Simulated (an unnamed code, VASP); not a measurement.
## Cross-check of MoS2 between VASP and the unnamed code

One calculation is typed for both programs; each brings its own data sets. How far apart do they land? Of the first pair: The structure shown is the start of the unnamed-code relaxation below; VASP solves that cell, so the two are compared at the walk's first step.

Main program and level: unnamed code; plane waves, with VASP 6.6.1 beside it; PBEsol with D3(BJ).

## 1. The structure

The cell holds 3 atoms: 1 Mo and 2 S. Its edges and angles: a = 3.185 Å, b = 3.185 Å, c = 33.500 Å, α = 90.0°, β = 90.0°, γ = 120.0°. Vacuum lies along c.

## 2. The unnamed code: relaxation, PBEsol with D3(BJ)

The unnamed code runs on its default PAW (the set named soft_2) files.

The two programs are compared at the cell with which this relaxation starts, whose forces are those of its first step.

input.yaml

```yaml
crystal:
  lattice:
    - [3.185, 0.0, 0.0]
    - [-1.5925, 2.7582909111, 0.0]
    - [0.0, 0.0, 33.5]
  atoms:
    - { symbol: Mo, position: [0.3333333333, 0.6666666667, 0.5] }
    - { symbol: S, position: [0.6666666667, 0.3333333333, 0.5468656717] }
    - { symbol: S, position: [0.6666666667, 0.3333333333, 0.4531343283] }
  periodic: [true, true, false]
kpoints:
  mp_grid: { grid: [9, 9, 1] }
hamiltonian:
  xc: pbesol
  dispersion: d3bj
scf:
  occupations: { method: fermi_dirac, width: 0.02 }
relax:
  f_tol: 0.01
  max_steps: 100
  cell: {}
```

The run is started by

```
> dft run input.yaml --threads 4 --pin off --max-ram 17510MiB --backend cpu --events-out ev --progress --plain --runs-dir out
```

Numbers of over 12 decimals in the logs are rounded to 6 here.

Log:

```text
Engine: dft, aarch64-unknown-linux-gnu
Pseudopotentials: kind: paw
Pseudopotential: Mo, paw, valence charge 14, recommended cutoff 420 eV (normal), Mo.paw
Pseudopotential: S, paw, valence charge 6, recommended cutoff 420 eV (normal), S.paw
Functional definition: PBEsol
  exchange = pbesol_x
  correlation = pbesol_c
Crystal: 3 atoms, lattice volume = 294.303 Å³
Basis set: ecut = 420 eV, 5787 PW (Γ), exchange–correlation on 48×48×450 points (8 copies of the dense FFT grid, shifted against one another)
Bands: 17, of which v1, the nominal top of the filled ones, is band 13 counted from 1 (12 counted from 0)
Symmetry: 12 space group operations
Space group: P-6m2 (ITA 187), of the structure as read, at distance tolerance 6.7e-5 Å
k-points: 12 of 81 (time reversal used)
Non-local potential: Mo, projectors of the file, l = 0: 3, l = 1: 2, l = 2: 2, l = 3: 1
Non-local potential: S, projectors of the file, l = 0: 2, l = 1: 2, l = 2: 2
PAW form: soft (Blöchl's): semilocal exchange-correlation on the pseudo side does not see the compensation charge
PAW frozen core: Mo, regenerated for the run's functional, and the local potential with it (the file was generated under x = pbe(κ = 0.804, μ = 0.219515), c = pbe(β = 0.066725))
PAW frozen core: S, regenerated for the run's functional, and the local potential with it (the file was generated under x = pbe(κ = 0.804, μ = 0.219515), c = pbe(β = 0.066725))
PAW one-centre angular grid: Mo, 590 points (default); XC on 64 Gauss nodes
PAW one-centre angular grid: S, 110 points (default); XC on 64 Gauss nodes
Initial density: superposition of atomic densities (neutral atoms: chi_scale 0, normalization atom), corrected by the library's trained network
Initial wavefunctions: pseudopotential atomic-orbital guess
Functional: x = pbesol(κ = 0.804, μ = 0.123457), c = pbesol(β = 0.046)
SCF iter   1: F=—  HF=-6670.822730 eV  |F-HF|=—  |Δ(HF+E_count)|=         —  Δρ=2.99e-3  dr2=2.98e-2  ethr=1.77e-3  ⟨swp⟩=15.7  Hψ=2151  notcnv=0
preconditioner: auto → Resta (q_TF=auto, 1.821 Å⁻¹)  ε∞=2.3  [insulator: Δε(μ)=1.665 eV  Ē_g=7.968 eV  σ=0.020 eV  W_gap=1.00  n_scr=18 (ndim 8)  ℏωp=9.2 eV  f_vac=0.787  D(μ)=0.00/eV (n_scr^D=0)  ε∞_Penn≈2.3  vacuum switching on, ρ_ref=4.6e-3 e/Å³]
SCF iter   2: F=—  HF=-6670.827779 eV  |F-HF|=—  |Δ(HF+E_count)|=   5.05e-3  Δρ=2.25e-3  dr2=2.81e-2  ethr=1.15e-4  ⟨swp⟩=4.1  Hψ=575  notcnv=0
SCF iter   3: F=—  HF=-6670.824877 eV  |F-HF|=—  |Δ(HF+E_count)|=   2.90e-3  Δρ=1.15e-3  dr2=2.35e-3  ethr=1.08e-4  ⟨swp⟩=2.7  Hψ=335  notcnv=0
SCF iter   4: F=—  HF=-6670.826554 eV  |F-HF|=—  |Δ(HF+E_count)|=   1.68e-3  Δρ=3.25e-4  dr2=2.27e-4  ethr=9.02e-6  ⟨swp⟩=3.2  Hψ=461  notcnv=0
SCF iter   5: F=—  HF=-6670.826668 eV  |F-HF|=—  |Δ(HF+E_count)|=   1.14e-4  Δρ=1.19e-4  dr2=6.20e-5  ethr=8.73e-7  ⟨swp⟩=3.8  Hψ=477  notcnv=0
SCF iter   6: F=—  HF=-6670.826587 eV  |F-HF|=—  |Δ(HF+E_count)|=   8.05e-5  Δρ=4.24e-5  dr2=7.77e-6  ethr=2.39e-7  ⟨swp⟩=2.6  Hψ=341  notcnv=0
SCF iter   7: F=—  HF=-6670.826586 eV  |F-HF|=—  |Δ(HF+E_count)|=   1.01e-6  Δρ=1.07e-5  dr2=5.65e-7  ethr=2.99e-8  ⟨swp⟩=2.3  Hψ=399  notcnv=0
SCF iter   8: F=-6670.826586 eV  HF=-6670.826586 eV  |F-HF|=2.37e-8  |Δ(HF+E_count)|=   2.47e-8  Δρ=2.87e-6  dr2=2.95e-8  ethr=3.85e-10  ⟨swp⟩=7.9  Hψ=1101  notcnv=0
SCF 1 converged in 8 iterations: F = -6670.826586 eV  dr2 = 2.95e-8
  greatest PAW one-centre occupation: 0.999 electrons in one spin orbital (limit 2), on the Mo atom at site 0 (counted from 0), in its partial waves of l = 0
relax step   1: F+E_penalty+E_count = -6670.82658626 eV  Δ(F+E_penalty+E_count) = +0.000e0 eV  max|allowed force component| = 5.491e-1 eV/Å  Δτ_max = 0.0000 Å  P = -4.639 N/m  Ω = 294.303 Å³  fix = [c, alpha, beta]  reactions: c -0.000 N/m  (8 SCF iters, dr2 threshold 1.00e-7 eV, accepted)
[...]
relax step   2: F+E_penalty+E_count = -6670.88555628 eV  Δ(F+E_penalty+E_count) = -5.897e-2 eV  max|allowed force component| = 1.600e-2 eV/Å  Δτ_max = 0.0037 Å  P = +0.536 N/m  Ω = 280.245 Å³  energy of the carried Pulay correction = +1.994e-4 eV  fix = [c, alpha, beta]  reactions: c +0.000 N/m  (6 SCF iters, dr2 threshold 3.00e-7 eV, accepted)
[...]
relax step   3: F+E_penalty+E_count = -6670.88622580 eV  Δ(F+E_penalty+E_count) = -6.695e-4 eV  max|allowed force component| = 1.938e-2 eV/Å  Δτ_max = 0.0038 Å  P = -0.053 N/m  Ω = 282.105 Å³  energy of the carried Pulay correction = +1.724e-4 eV  fix = [c, alpha, beta]  reactions: c -0.000 N/m  (6 SCF iters, dr2 threshold 3.00e-7 eV, accepted)
[...]
relax step   4: F+E_penalty+E_count = -6670.88627313 eV  Δ(F+E_penalty+E_count) = -4.733e-5 eV  max|allowed force component| = 5.506e-3 eV/Å  Δτ_max = 0.0018 Å  P = -0.013 N/m  Ω = 281.813 Å³  energy of the carried Pulay correction = +1.766e-4 eV  fix = [c, alpha, beta]  reactions: c -0.000 N/m  (5 SCF iters, dr2 threshold 2.35e-8 eV, accepted)
[...]
relax step   5: F+E_penalty+E_count = -6670.88609505 eV  Δ(F+E_penalty+E_count) = +1.781e-4 eV  max|allowed force component| = 5.366e-3 eV/Å  Δτ_max = 0.0000 Å  P = -0.012 N/m  Ω = 281.813 Å³  fix = [c, alpha, beta]  reactions: c -0.000 N/m  stress off target by 1.23e-2 N/m on what of the cell is left free  SCF on the basis re-selected at this cell (its energy is not comparable with the rows above)  (6 SCF iters)
basis re-selected at this cell: Δ(F+E_penalty+E_count) = +1.781e-4 eV, ΔP = +0.001 N/m vs the last step (what re-selecting the basis moved, of the pressure what is left beyond the Pulay correction that the steps carried, after the strain that the cell walked since its last selection, with what the two solves' SCF thresholds leave and, on support functions, any second-order correction that the steps lacked; it is no m [...]
SCF converged after 6 iterations
Free energy (F): -6670.886095 eV
Harris-Foulkes:  -6670.886095 eV  (|F-HF|=7.28e-12)
Internal energy: -6670.886095 eV  (E = F + TS)
E sigma→0 (E₀):  -6670.886095 eV
Fermi energy:    -4.988446 eV
--- Per-component energies (eV) ---
  E_band       = -576.462351
  E_kinetic    = 657.634692
  E_local      = -52291.792336  (includes V_loc(G=0)·N_el)
  E_nonlocal   = 201.464304
  E_hartree    = 25708.045762
  E_xc         = -376.064469
  E_vxc        = -405.044840  (∫ρ·V_xc dr)
  E_paw        = -4311.980866  (= ΣΔE_a)
  E_vpaw       = -154.815370  (= ΣTr[D̂ρ^β])
  E_aug_tail   = 0.000032  (compensation charges beyond the density's cutoff)
  E_ewald      = 23742.223115
  E_disp       = -0.749526  (pairwise vdW)
  E_core_change = 0.333198  (= ΣΔE_core)
  E_smearing   = -0.000000  (= −TS)
  E_closure    = 0.000000  (closes the sum)
  Σ components = -6670.886095   (vs F -6670.886095, Δ=0.00e0)
--- Forces (eV/Å), atoms counted from 1 ---
  atom   1  Mo    -0.00000000    -0.00000000    -0.00000000
  atom   2  S     -0.00000000    -0.00000000    -0.00536614
  atom   3  S     -0.00000000    -0.00000000     0.00536614
  max |Σ_I F_I| component: 1.76e-16 eV/Å
--- 2D stress c σ (N/m, compression-positive) ---
       -0.012331      -0.000000       0.000000
       -0.000000      -0.012331       0.000000
        0.000000       0.000000      -0.000000
  P = ½ c Tr σ = -0.0123 N/m
--- Relaxed structure (4 steps of the walk, 4 accepted, 1 SCFs on fresh bases) ---
  F+E_penalty+E_count = -6670.88609505 eV   max|allowed force component| = 5.366e-3 eV/Å   (the final SCF, on the basis selected at the relaxed cell)
  cell:  # Å, volume = 281.8134 Å³
    - [3.116687, -3.79215472820219e-18, 0]
    - [-1.558343, 2.699130, 0]
    - [0, 0, 33.5]
  atoms:
    - { symbol: Mo, position: [0.333333, 0.666667, 0.500000] }
    - { symbol: S, position: [0.666667, 0.333333, 0.546697] }
    - { symbol: S, position: [0.666667, 0.333333, 0.453303] }
```

Run time: 7.8 s. Hardware: 4 threads of Arm Neoverse V1, shared host; peak memory 0.51 GiB.

## 3. VASP: single point, PBEsol with D3(BJ), start cell, pair 1

The same cell, functional, mesh and smearing now go to VASP, with its own data sets.

Lines of VASP's logs that name or quote its potential files are left out.

INCAR

```
SYSTEM = MoS2
PREC = Accurate
ENCUT = 400
EDIFF = 1E-06
NELM = 120
ISMEAR = -1
SIGMA = 0.02
LREAL = .FALSE.
ALGO = Normal
GGA = PS
IVDW = 12
NBANDS = 19
LASPH = .TRUE.
LORBIT = 11
LWAVE = .FALSE.
LCHARG = .FALSE.
ISIF = 2
LDIPOL = .TRUE.
IDIPOL = 3
DIPOL = 0.5 0.5 0.5
LVHAR = .TRUE.
GGA_COMPAT = .FALSE.
EFERMI = MIDGAP
NELMDL = -8
KPAR = 2
```

POSCAR

```
MoS2
1.0
    3.1850000000      0.0000000000      0.0000000000
   -1.5925000000      2.7582910000      0.0000000000
    0.0000000000      0.0000000000     33.5000000000
Mo S
1 2
Direct
    0.3333333938      0.6666667875      0.5000000000
    0.6666667271      0.3333334542      0.5468656716
    0.6666667271      0.3333334542      0.4531343284
```

KPOINTS

```
Automatic mesh
0
Gamma
9 9 1
0 0 0
```

The projector-augmented-wave data sets are Mo_sv and S (PBE family, release 64).

The run is started by

```
> mpirun -np 2 vasp_std
```

Log:

```text
[banner, memory and clock lines left out]
running    2 mpi-ranks, on    1 nodes
 distrk:  each k-point on    1 cores,    2 groups
 distr:  one band on    1 cores,    1 groups

 POSCAR found type information on POSCAR MoS
 POSCAR found :  2 types and       3 ions
|                                                                             |
|               ----> ADVICE to this user running VASP <----                  |
|                                                                             |
|     You enforced a specific xc type in the INCAR file but a different       |
|     [... a line on the potential file left out ...]
|     I HOPE YOU KNOW WHAT YOU ARE DOING!                                     |
|                                                                             |

 LDA part: xc-table for (Slater+PW92), standard interpolation
 POSCAR, INCAR and KPOINTS ok, starting setup
 FFT: planning ... GRIDC
 FFT: planning ... GRID_SOFT
 FFT: planning ... GRID
 WAVECAR not read
 entering main loop
       N       E                     dE             d eps       ncg     rms          rms(c)
DAV:   1     0.137202433502E+03    0.13720E+03   -0.11644E+04   648   0.823E+02
DAV:   2    -0.132023361043E+02   -0.15040E+03   -0.14504E+03   686   0.195E+02
DAV:   3    -0.248017724256E+02   -0.11599E+02   -0.11562E+02   628   0.528E+01
DAV:   4    -0.249315880098E+02   -0.12982E+00   -0.12941E+00   601   0.634E+00
DAV:   5    -0.249349032563E+02   -0.33152E-02   -0.33147E-02   605   0.934E-01
DAV:   6    -0.249350179476E+02   -0.11469E-03   -0.11469E-03   629   0.155E-01
DAV:   7    -0.249350233911E+02   -0.54435E-05   -0.54434E-05   611   0.304E-02
DAV:   8    -0.249350236880E+02   -0.29691E-06   -0.29683E-06   589   0.659E-03    0.240E+01
DAV:   9    -0.238239640206E+02    0.11111E+01   -0.11686E+01   492   0.207E+01    0.861E+00
DAV:  10    -0.236329621445E+02    0.19100E+00   -0.60574E+00   513   0.138E+01    0.587E+00
DAV:  11    -0.233957338492E+02    0.23723E+00   -0.12447E+00   513   0.668E+00    0.158E+00
DAV:  12    -0.233967147195E+02   -0.98087E-03   -0.45816E-02   551   0.128E+00    0.890E-01
DAV:  13    -0.233918027274E+02    0.49120E-02   -0.26542E-02   529   0.103E+00    0.159E-01
DAV:  14    -0.233915252293E+02    0.27750E-03   -0.81527E-04   518   0.194E-01    0.719E-02
[...]
DAV:  18    -0.233916474287E+02   -0.14923E-03   -0.23760E-05   567   0.209E-02    0.701E-03
DAV:  19    -0.233917890167E+02   -0.14159E-03   -0.10472E-05   573   0.151E-02    0.550E-03
DAV:  20    -0.233918360478E+02   -0.47031E-04   -0.10924E-06   470   0.442E-03    0.399E-03
DAV:  21    -0.233918860205E+02   -0.49973E-04   -0.23469E-06   476   0.538E-03    0.209E-03
DAV:  22    -0.233919064179E+02   -0.20397E-04   -0.45940E-07   427   0.262E-03    0.756E-04
DAV:  23    -0.233919126311E+02   -0.62132E-05   -0.11283E-07   403   0.109E-03    0.791E-04
DAV:  24    -0.233919169975E+02   -0.43664E-05   -0.14131E-07   390   0.111E-03    0.403E-04
DAV:  25    -0.233919176179E+02   -0.62038E-06   -0.63408E-09   327   0.418E-04
   1 F= -.24108112E+02 E0= -.24108112E+02  d E =-.180179E-19
```

Hardware: 2 MPI ranks of Intel Xeon Platinum 8488C (Sapphire Rapids), shared host.

(Continued in part 2 of 2.)

[Lines on the potential files, build, host, timing and source positions are cut from VASP's logs without a mark.]

[Logs are printed without paths, hosts, clocks, repeated set-up lines and the standing remarks that a program may print on its own settings, such as how far it seeks lower states.]

[Hosts, paths, dates, database ids (printed as entryN), source tags and the programs' standing remarks are cut or masked in the printed files.]

[VASP runs that did not converge can be left out without a line of their own.]
